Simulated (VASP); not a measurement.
All values below come from LDA (Ceperley-Alder, Perdew-Zunger), VASP's LDA PAW potentials (set 64) (plane waves; VASP).

A VASP calculation is set up with these files.

**POSCAR**
```
K2S
1
    0.0000000000     7.2027504764     7.2027504764
    7.2027504764     0.0000000000     7.2027504764
    7.2027504764     7.2027504764     0.0000000000
K S
16 8
Direct
  0.3750000000   0.3750000000   0.3750000000
  0.3750000000   0.3750000000   0.8750000000
  0.3750000000   0.8750000000   0.3750000000
  0.3750000000   0.8750000000   0.8750000000
  0.8750000000   0.3750000000   0.3750000000
  0.8750000000   0.3750000000   0.8750000000
  0.8750000000   0.8750000000   0.3750000000
  0.8750000000   0.8750000000   0.8750000000
  0.1250000000   0.1250000000   0.1250000000
  0.1250000000   0.1250000000   0.6250000000
  0.1250000000   0.6250000000   0.1250000000
  0.1250000000   0.6250000000   0.6250000000
  0.6250000000   0.1250000000   0.1250000000
  0.6250000000   0.1250000000   0.6250000000
  0.6250000000   0.6250000000   0.1250000000
  0.6250000000   0.6250000000   0.6250000000
  0.0000000000   0.0000000000   0.0000000000
  0.0000000000   0.0000000000   0.5000000000
  0.0000000000   0.5000000000   0.0000000000
  0.0000000000   0.5000000000   0.5000000000
  0.5000000000   0.0000000000   0.0000000000
  0.5000000000   0.0000000000   0.5000000000
  0.5000000000   0.5000000000   0.0000000000
  0.5000000000   0.5000000000   0.5000000000
```

### INCAR
```
ALGO = Normal
EDIFF = 1E-7
ENCUT = 400
IBRION = 6
ISIF = 2
ISMEAR = 0
LASPH = .TRUE.
LCHARG = .FALSE.
LPHON_DISPERSION = .TRUE.
LREAL = .FALSE.
LWAVE = .FALSE.
NELM = 100
NFREE = 2
NSW = 1
POTIM = 0.015
PREC = Accurate
SIGMA = 0.05
SYSTEM = K2S
```

QPOINTS:
```
k-points along high-symmetry lines
13
Line-mode
Cartesian
  0.000000   0.000000   0.000000 ! GAMMA
  0.000000   0.138836   0.000000 ! X

  0.000000   0.138836   0.000000 ! X
  0.034709   0.138836   0.034709 ! U

  0.104127   0.104127  -0.000000 ! K
  0.000000   0.000000   0.000000 ! GAMMA

  0.000000   0.000000   0.000000 ! GAMMA
  0.069418   0.069418   0.069418 ! L

  0.069418   0.069418   0.069418 ! L
  0.069418   0.138836  -0.000000 ! W

  0.069418   0.138836  -0.000000 ! W
  0.000000   0.138836   0.000000 ! X
```

KPOINTS:
```
K-points
0
Gamma
  2 2 2
```

POTCAR, in this order: K_sv S (LDA.64 set). Program: vasp_std.

The resulting files:

### OSZICAR
```
       N       E                     dE             d eps       ncg     rms          rms(c)
DAV:   1     0.142207201080E+04    0.14221E+04   -0.76410E+04   690   0.122E+03
DAV:   2     0.316704010776E+02   -0.13904E+04   -0.13504E+04   877   0.402E+02
DAV:   3    -0.884128313333E+02   -0.12008E+03   -0.11970E+03   900   0.909E+01
DAV:   4    -0.940354255382E+02   -0.56226E+01   -0.56086E+01  1124   0.224E+01
DAV:   5    -0.943808068516E+02   -0.34538E+00   -0.34531E+00  1012   0.348E+00    0.171E+01
DAV:   6    -0.840077233326E+02    0.10373E+02   -0.24631E+01   822   0.102E+01    0.140E+01
DAV:   7    -0.833662238990E+02    0.64150E+00   -0.80555E+00   940   0.458E+00    0.133E+01
DAV:   8    -0.832976838385E+02    0.68540E-01   -0.12262E+00   817   0.208E+00    0.559E+00
DAV:   9    -0.832457667806E+02    0.51917E-01   -0.27918E-01   828   0.912E-01    0.191E+00
DAV:  10    -0.832465879019E+02   -0.82112E-03   -0.52124E-02   993   0.486E-01    0.660E-01
DAV:  11    -0.832569295812E+02   -0.10342E-01   -0.36489E-02   868   0.339E-01    0.659E-01
DAV:  12    -0.832528293841E+02    0.41002E-02   -0.22434E-02   766   0.256E-01    0.916E-02
DAV:  13    -0.832530049192E+02   -0.17554E-03   -0.95317E-04  1020   0.715E-02    0.611E-02
DAV:  14    -0.832530128112E+02   -0.78920E-05   -0.21647E-04   884   0.223E-02    0.485E-02
DAV:  15    -0.832530183619E+02   -0.55506E-05   -0.31166E-05   972   0.974E-03    0.176E-02
DAV:  16    -0.832530157728E+02    0.25891E-05   -0.51827E-06   748   0.483E-03    0.832E-03
DAV:  17    -0.832530146762E+02    0.10966E-05   -0.82987E-06   828   0.520E-03    0.485E-03
DAV:  18    -0.832530147425E+02   -0.66264E-07   -0.90867E-07   684   0.203E-03
   1 F= -.83253015E+02 E0= -.83253015E+02  d E =-.551993E-17
 Found     2 degrees of freedom:
       N       E                     dE             d eps       ncg     rms          rms(c)
DAV:   1    -0.832517594877E+02    0.12552E-02   -0.56640E-01  1272   0.193E+00    0.115E-01
DAV:   2    -0.832527275784E+02   -0.96809E-03   -0.10715E-02  1316   0.284E-01    0.570E-02
DAV:   3    -0.832527687269E+02   -0.41148E-04   -0.62510E-04  1873   0.426E-02    0.401E-02
DAV:   4    -0.832527648736E+02    0.38533E-05   -0.12098E-05  1460   0.123E-02    0.222E-02
DAV:   5    -0.832527640031E+02    0.87044E-06   -0.86486E-06  1380   0.103E-02    0.556E-03
DAV:   6    -0.832527641945E+02   -0.19139E-06   -0.33761E-06  1780   0.486E-03    0.328E-03
DAV:   7    -0.832527641477E+02    0.46879E-07   -0.15450E-07   988   0.148E-03
   2 F= -.83252764E+02 E0= -.83252764E+02  d E =-.575820E-17
       N       E                     dE             d eps       ncg     rms          rms(c)
DAV:   1    -0.832493782774E+02    0.33859E-02   -0.18409E+00  1230   0.305E+00    0.210E-01
DAV:   2    -0.832526370964E+02   -0.32588E-02   -0.35772E-02  1278   0.510E-01    0.102E-01
DAV:   3    -0.832527754536E+02   -0.13836E-03   -0.19733E-03  1865   0.784E-02    0.723E-02
DAV:   4    -0.832527651670E+02    0.10287E-04   -0.41696E-05  1476   0.246E-02    0.379E-02
DAV:   5    -0.832527639084E+02    0.12586E-05   -0.23480E-05  1313   0.177E-02    0.106E-02
DAV:   6    -0.832527642840E+02   -0.37559E-06   -0.10232E-05  1780   0.954E-03    0.512E-03
DAV:   7    -0.832527642035E+02    0.80536E-07   -0.59236E-07  1372   0.261E-03
   3 F= -.83252764E+02 E0= -.83252764E+02  d E =-.579216E-17
       N       E                     dE             d eps       ncg     rms          rms(c)
DAV:   1    -0.832507858134E+02    0.19785E-02   -0.82176E-01   984   0.208E+00    0.309E-01
DAV:   2    -0.832527077294E+02   -0.19219E-02   -0.21296E-02  1018   0.403E-01    0.135E-01
DAV:   3    -0.832526959753E+02    0.11754E-04   -0.88428E-04  1488   0.730E-02    0.847E-02
DAV:   4    -0.832526502411E+02    0.45734E-04   -0.12005E-04  1144   0.337E-02    0.497E-02
DAV:   5    -0.832526457480E+02    0.44931E-05   -0.47934E-05  1224   0.223E-02    0.113E-02
DAV:   6    -0.832526461960E+02   -0.44794E-06   -0.86512E-06  1376   0.980E-03    0.596E-03
DAV:   7    -0.832526463262E+02   -0.13027E-06   -0.10293E-06  1184   0.283E-03    0.309E-03
DAV:   8    -0.832526462194E+02    0.10678E-06   -0.43347E-07   768   0.256E-03    0.941E-04
DAV:   9    -0.832526462231E+02   -0.37016E-08   -0.13289E-07   728   0.128E-03
   4 F= -.83252646E+02 E0= -.83252646E+02  d E =-.463824E-17
       N       E                     dE             d eps       ncg     rms          rms(c)
DAV:   1    -0.832506793317E+02    0.19669E-02   -0.96568E-01   923   0.113E+00    0.533E-01
DAV:   2    -0.832530083863E+02   -0.23291E-02   -0.29343E-02  1045   0.306E-01    0.233E-01
DAV:   3    -0.832528222948E+02    0.18609E-03   -0.12505E-03  1504   0.904E-02    0.130E-01
DAV:   4    -0.832526694843E+02    0.15281E-03   -0.32129E-04  1360   0.592E-02    0.818E-02
DAV:   5    -0.832526473949E+02    0.22089E-04   -0.13290E-04  1376   0.398E-02    0.224E-02
DAV:   6    -0.832526460444E+02    0.13505E-05   -0.19499E-05  1208   0.153E-02    0.813E-03
DAV:   7    -0.832526462051E+02   -0.16068E-06   -0.25898E-06  1152   0.485E-03    0.405E-03
DAV:   8    -0.832526461739E+02    0.31241E-07   -0.88787E-07   912   0.381E-03
   5 F= -.83252646E+02 E0= -.83252646E+02  d E =-.735817E-17
```

### OUTCAR
```
------------------------ aborting loop because EDIFF is reached ----------------------------------------
  FORCE on cell =-STRESS in cart. coord.  units (eV):
  Direction    XX          YY          ZZ          XY          YZ          ZX
  --------------------------------------------------------------------------------------
  Total       -0.1400762     -0.1387494     -0.1387494      0.0000000      0.0000000     -0.0000000
  in kB       -0.3002962     -0.2974519     -0.2974519      0.0000000      0.0000000     -0.0000000
  external PRESSURE =      -0.2984000 kB  Pullay stress =       0.0000000 kB
  volume of cell :      747.35
      direct lattice vectors                 reciprocal lattice vectors
     0.000000000  7.202750476  7.202750476    -0.069417926  0.069417926  0.069417926
     7.202750476  0.000000000  7.202750476     0.069417926 -0.069417926  0.069417926
     7.202750476  7.202750476  0.000000000     0.069417926  0.069417926 -0.069417926
 POSITION                                       TOTAL-FORCE (eV/Angst)
 -----------------------------------------------------------------------------------
      5.40206      5.40206      5.40206         0.000554     -0.000473     -0.000473
      9.00344      9.00344      5.40206         0.000563     -0.000476      0.000476
      9.00344      5.40206      9.00344         0.000563      0.000476     -0.000476
     12.60481      9.00344      9.00344        -0.005808      0.003264      0.003264
      5.40206      9.00344      9.00344         0.000554      0.000473      0.000473
      9.00344     12.60481      9.00344        -0.005653      0.003054     -0.003054
      9.00344      9.00344     12.60481        -0.005653     -0.003054      0.003054
     12.60481     12.60481     12.60481        -0.005808     -0.003264     -0.003264
      1.80069      1.80069      1.80069        -0.005653     -0.003054     -0.003054
      5.40206      5.40206      1.80069        -0.005808     -0.003264      0.003264
      5.40206      1.80069      5.40206        -0.005808      0.003264     -0.003264
      9.00344      5.40206      5.40206         0.000563      0.000476      0.000476
      1.80069      5.40206      5.40206        -0.005653      0.003054      0.003054
      5.40206      9.00344      5.40206         0.000554      0.000473     -0.000473
      5.40206      5.40206      9.00344         0.000554     -0.000473      0.000473
      9.00344      9.00344      9.00344         0.000563     -0.000476     -0.000476
     -0.01500      0.00000      0.00000         0.049114      0.000000     -0.000000
      3.60138      3.60138      0.00000        -0.003293     -0.004448     -0.000000
      3.60138      0.00000      3.60138        -0.003293      0.000000     -0.004448
      7.20275      3.60138      3.60138         0.002923     -0.000000     -0.000000
      0.00000      3.60138      3.60138         0.002923      0.000000      0.000000
      3.60138      7.20275      3.60138        -0.003293      0.000000      0.004448
      3.60138      3.60138      7.20275        -0.003293      0.004448     -0.000000
      7.20275      7.20275      7.20275        -0.000416      0.000000     -0.000000
 -----------------------------------------------------------------------------------
    total drift:                               -0.000460     -0.000000     -0.000000
  FREE ENERGIE OF THE ION-ELECTRON SYSTEM (eV)
  ---------------------------------------------------
  free  energy   TOTEN  =       -83.2526461739 eV

  energy  without entropy=      -83.2526461739  energy(sigma->0) =      -83.25264617
```
(Selected blocks of OUTCAR.)

The cell is a supercell, built from a database entry that may be metastable or hypothetical.
